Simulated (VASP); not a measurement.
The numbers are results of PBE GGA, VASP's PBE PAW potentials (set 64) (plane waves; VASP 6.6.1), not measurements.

VASP ran on this input.

### KPOINTS
```
kpoints
0
G
 1 1 1
0 0 0
```

INCAR:
```
SYSTEM = Al31TiO48
PREC = Normal
ENCUT = 400
EDIFF = 1E-5
NELM = 100
ALGO = Fast
LREAL = Auto
LASPH = .TRUE.
ISMEAR = 0
SIGMA = 0.05
GGA = PE
LMAXMIX = 4
LWAVE = .FALSE.
LCHARG = .FALSE.
NELMIN = 4
ISYM = 0
NELECT = 387.0
ISPIN = 2
NUPDOWN = 1
MAGMOM = 80*0.0125
LORBIT = 10
IBRION = 2
ISIF = 2
NSW = 60
EDIFFG = -0.03
```

POSCAR:
```
Al31TiO48
1
    9.1758475656    -4.8065975332     0.0004141407
    9.1758475656     4.8065975332     0.0004141407
    6.6576428475    -0.0000000000     7.9357007201
Ti Al O
1 31 48
Direct
  0.4275000000   0.4276880000   0.4234330000
  0.1760000000   0.1760000000   0.1760000000
  0.0740000000   0.0740000000   0.0740000000
  0.3216050000   0.3305500000   0.3205280000
  0.4260000000   0.4260000000   0.9260000000
  0.1760000000   0.1760000000   0.6760000000
  0.0740000000   0.0740000000   0.5740000000
  0.3240000000   0.3240000000   0.8240000000
  0.4260000000   0.9260000000   0.4260000000
  0.1760000000   0.6760000000   0.1760000000
  0.0740000000   0.5740000000   0.0740000000
  0.3240000000   0.8240000000   0.3240000000
  0.4260000000   0.9260000000   0.9260000000
  0.1760000000   0.6760000000   0.6760000000
  0.0792200000   0.5711240000   0.5765670000
  0.3240000000   0.8240000000   0.8240000000
  0.9260000000   0.4260000000   0.4260000000
  0.6760000000   0.1760000000   0.1760000000
  0.5740000000   0.0740000000   0.0740000000
  0.8240000000   0.3240000000   0.3240000000
  0.9260000000   0.4260000000   0.9260000000
  0.6760000000   0.1760000000   0.6760000000
  0.5714980000   0.0788980000   0.5690380000
  0.8240000000   0.3240000000   0.8240000000
  0.9260000000   0.9260000000   0.4260000000
  0.6760000000   0.6760000000   0.1760000000
  0.5777390000   0.5674180000   0.0777860000
  0.8240000000   0.8240000000   0.3240000000
  0.9260000000   0.9260000000   0.9260000000
  0.6760000000   0.6760000000   0.6760000000
  0.5740000000   0.5740000000   0.5740000000
  0.8240000000   0.8240000000   0.8240000000
  0.2220000000   0.0280000000   0.3750000000
  0.0280000000   0.3750000000   0.2220000000
  0.2780000000   0.4720000000   0.1250000000
  0.1250000000   0.2780000000   0.4720000000
  0.4720000000   0.1250000000   0.2780000000
  0.3750000000   0.2220000000   0.0280000000
  0.2220000000   0.0280000000   0.8750000000
  0.0280000000   0.3750000000   0.7220000000
  0.2782680000   0.4758550000   0.6265710000
  0.1250000000   0.2780000000   0.9720000000
  0.4720000000   0.1250000000   0.7780000000
  0.3732740000   0.2283130000   0.5285720000
  0.2255370000   0.5226650000   0.3754830000
  0.0280000000   0.8750000000   0.2220000000
  0.2780000000   0.9720000000   0.1250000000
  0.1250000000   0.7780000000   0.4720000000
  0.4672510000   0.6301970000   0.2760050000
  0.3750000000   0.7220000000   0.0280000000
  0.2220000000   0.5280000000   0.8750000000
  0.0280000000   0.8750000000   0.7220000000
  0.2780000000   0.9720000000   0.6250000000
  0.1250000000   0.7780000000   0.9720000000
  0.4720000000   0.6250000000   0.7780000000
  0.3750000000   0.7220000000   0.5280000000
  0.7220000000   0.0280000000   0.3750000000
  0.5325400000   0.3763690000   0.2188390000
  0.7780000000   0.4720000000   0.1250000000
  0.6241280000   0.2822160000   0.4678350000
  0.9720000000   0.1250000000   0.2780000000
  0.8750000000   0.2220000000   0.0280000000
  0.7220000000   0.0280000000   0.8750000000
  0.5280000000   0.3750000000   0.7220000000
  0.7780000000   0.4720000000   0.6250000000
  0.6250000000   0.2780000000   0.9720000000
  0.9720000000   0.1250000000   0.7780000000
  0.8750000000   0.2220000000   0.5280000000
  0.7220000000   0.5280000000   0.3750000000
  0.5280000000   0.8750000000   0.2220000000
  0.7780000000   0.9720000000   0.1250000000
  0.6250000000   0.7780000000   0.4720000000
  0.9720000000   0.6250000000   0.2780000000
  0.8750000000   0.7220000000   0.0280000000
  0.7220000000   0.5280000000   0.8750000000
  0.5280000000   0.8750000000   0.7220000000
  0.7780000000   0.9720000000   0.6250000000
  0.6250000000   0.7780000000   0.9720000000
  0.9720000000   0.6250000000   0.7780000000
  0.8750000000   0.7220000000   0.5280000000
```

POTCAR, in this order: Ti Al O (PBE.64 set). Program: vasp_gam.

The cell is charged, with a uniform compensating background. NUPDOWN holds its total moment at 1 μB, so this needn't be the lowest spin state. The supercell is sampled at Γ alone, which is coarse: total energies, pressure and levels can be off, energies of defects by several tenths of an eV.

Task: Predict the energy per atom (σ→0).

Result: 
* **energy per atom (σ→0)**: -7.243 eV/atom

OSZICAR:
```
...
RMM:   2    -0.579402710738E+03   -0.11784E-02   -0.13357E-02   940   0.295E-01    0.712E-02
RMM:   3    -0.579402871940E+03   -0.16120E-03   -0.20515E-03  1119   0.114E-01    0.655E-02
RMM:   4    -0.579402836186E+03    0.35754E-04   -0.26909E-04   998   0.385E-02    0.563E-02
RMM:   5    -0.579402772305E+03    0.63881E-04   -0.10433E-04   894   0.228E-02    0.295E-02
RMM:   6    -0.579402790387E+03   -0.18081E-04   -0.49392E-05   758   0.140E-02    0.338E-02
RMM:   7    -0.579402808494E+03   -0.18108E-04   -0.10090E-05   555   0.768E-03    0.328E-02
RMM:   8    -0.579402810280E+03   -0.17861E-05   -0.75476E-06   552   0.578E-03
  15 F= -.57940281E+03 E0= -.57940281E+03  d E =-.117238E-02  mag=     1.0000
```

The cell is a supercell with a defect, built from Al2O3 (corundum): Ti_Al, charge -2. Ti carries a moment of 1.76 μB, and the opposite spin is spread thinly over the other atoms: one added electron sits in the host's conduction band, not on the defect, so this isn't a localised -2 state.
